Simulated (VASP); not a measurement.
Output of a VASP run:

**OSZICAR**
```
       N       E                     dE             d eps       ncg     rms          rms(c)
DAV:   1     0.288724169639E+03    0.28872E+03   -0.17767E+04  1618   0.271E+03
DAV:   2     0.839796875630E+01   -0.28033E+03   -0.27333E+03  1610   0.413E+02
DAV:   3    -0.259705114622E+02   -0.34368E+02   -0.33571E+02  2339   0.181E+02
DAV:   4    -0.270865350818E+02   -0.11160E+01   -0.11118E+01  2265   0.358E+01
DAV:   5    -0.270972828170E+02   -0.10748E-01   -0.10747E-01  2359   0.352E+00    0.162E+01
DAV:   6    -0.245880461141E+02    0.25092E+01   -0.54056E+01  2135   0.166E+02    0.100E+01
DAV:   7    -0.221847404104E+02    0.24033E+01   -0.11655E+01  1913   0.899E+01    0.268E+00
DAV:   8    -0.222099224736E+02   -0.25182E-01   -0.93782E-01  2240   0.788E+00    0.146E+00
DAV:   9    -0.221702116070E+02    0.39711E-01   -0.41851E-02  2433   0.356E+00    0.375E-01
DAV:  10    -0.221686254994E+02    0.15861E-02   -0.15995E-02  2289   0.223E+00    0.155E-01
DAV:  11    -0.221681166593E+02    0.50884E-03   -0.36300E-03  2572   0.828E-01    0.580E-02
DAV:  12    -0.221680266631E+02    0.89996E-04   -0.67278E-04  2721   0.287E-01    0.244E-02
DAV:  13    -0.221680248669E+02    0.17962E-05   -0.43769E-05  2234   0.829E-02    0.721E-03
DAV:  14    -0.221680249058E+02   -0.38921E-07   -0.40151E-06  1810   0.210E-02
   1 F= -.22168025E+02 E0= -.22168012E+02  d E =-.221680E+02
       N       E                     dE             d eps       ncg     rms          rms(c)
DAV:   1    -0.221803950672E+02   -0.12370E-01   -0.18683E-01  1652   0.951E+00    0.903E-01
DAV:   2    -0.221739521727E+02    0.64429E-02   -0.13060E-01  1751   0.861E+00    0.439E-01
DAV:   3    -0.221684691695E+02    0.54830E-02   -0.26681E-02  1730   0.416E+00    0.132E-01
DAV:   4    -0.221682389591E+02    0.23021E-03   -0.49581E-04  2308   0.258E-01    0.738E-02
DAV:   5    -0.221681541987E+02    0.84760E-04   -0.25846E-04  2663   0.394E-01    0.246E-02
DAV:   6    -0.221681368357E+02    0.17363E-04   -0.75095E-05  2587   0.160E-01    0.459E-03
DAV:   7    -0.221681369742E+02   -0.13841E-06   -0.74207E-06  1876   0.206E-02
   2 F= -.22168137E+02 E0= -.22168091E+02  d E =-.112068E-03
```

### OUTCAR
```
------------------------ aborting loop because EDIFF is reached ----------------------------------------
  FORCE on cell =-STRESS in cart. coord.  units (eV):
  Direction    XX          YY          ZZ          XY          YZ          ZX
  --------------------------------------------------------------------------------------
  Total        0.0640507      0.0640507      0.0640507      0.0000000      0.0000000     -0.0000000
  in kB        1.9823072      1.9823072      1.9823072      0.0000000      0.0000000     -0.0000000
  external PRESSURE =       1.9823072 kB  Pullay stress =       0.0000000 kB
  volume of cell :       51.77
      direct lattice vectors                 reciprocal lattice vectors
     3.726958342 -0.000000000  0.000000000     0.268315315  0.000000000 -0.000000000
    -0.000000000  3.726958342 -0.000000000     0.000000000  0.268315315  0.000000000
     0.000000000 -0.000000000  3.726958342    -0.000000000  0.000000000  0.268315315
  FREE ENERGIE OF THE ION-ELECTRON SYSTEM (eV)
  ---------------------------------------------------
  free  energy   TOTEN  =       -22.1681369742 eV

  energy  without entropy=      -22.1679986998  energy(sigma->0) =      -22.16809088

 reached required accuracy - stopping structural energy minimisation
```
(Selected blocks of OUTCAR.)

### POSCAR
```
Cu3N
1
    3.7318363136    -0.0000000000     0.0000000000
   -0.0000000000     3.7318363136     0.0000000000
   -0.0000000000    -0.0000000000     3.7318363136
Cu N
3 1
Direct
  0.0000000000   0.0000000000   0.5000000000
  0.5000000000   0.0000000000   0.0000000000
  0.0000000000   0.5000000000   0.0000000000
  0.0000000000   0.0000000000   0.0000000000
```

**Question.** Reconstruct the remaining input files.

**Answer.** One answer among several that fit: the input of the run itself, LDA (Ceperley-Alder, Perdew-Zunger), plane waves, VASP's LDA PAW potentials (set 64).

INCAR:
```
ALGO = Normal
EDIFF = 1E-6
EDIFFG = -0.02
ENCUT = 520
IBRION = 2
ISIF = 3
ISMEAR = 1
LASPH = .TRUE.
LCHARG = .FALSE.
LMAXMIX = 4
LREAL = .FALSE.
LWAVE = .FALSE.
NELM = 100
NSW = 60
PREC = Accurate
SIGMA = 0.1
SYSTEM = Cu3N
```

### KPOINTS
```
Automatic mesh
0
Gamma
8 8 8
0 0 0
```

POTCAR, in this order: Cu N (LDA.64 set). Program: vasp_std.

The structure comes from a computed database's Cu3N entry (Pm-3m); how it stands against other phases isn't given here. This run relaxes it. Symmetry was kept, so distortions that lower it aren't found. The start is the result of an earlier pass.
